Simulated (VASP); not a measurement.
Given:

```
Cd
1.0
    1.53158    -2.65277     0.00000
    1.53158     2.65277     0.00000
    0.00000     0.00000     5.10299
Cd
2
Direct
  0.33333   0.66667   0.25000
  0.66667   0.33333   0.75000
```

Calculation: PBE GGA, VASP's PBE PAW potentials (set 64) (plane waves; VASP 6.6.1). Settings: 500 eV cut-off, 14×14×7 Γ-centred mesh, first-order Methfessel-Paxton smearing of 0.10 eV, potentials Cd.

Q: The ions, cell shape and volume at an external pressure of 5.0 GPa are relaxed. Give the cell that the relaxation ends in.

A: 
```
Cd
1.0
    1.51001    -2.61542     0.00000
    1.51001     2.61542     0.00000
    0.00000     0.00000     5.26315
Cd
2
Direct
  0.33333   0.66667   0.25000
  0.66667   0.33333   0.75000
```
Space group P6_3/mmc (194), at a tolerance of 0.03 Å.

Q: How do energy and volume change from the first to the last step?

A: The energy (σ→0) changes by -4.1 meV/atom and the volume by +0.3 %, in 21 ionic steps.

The compound is Cd in the hcp structure. This run relaxes it under an external pressure of 5 GPa. Symmetry was kept, so distortions that lower it aren't found.
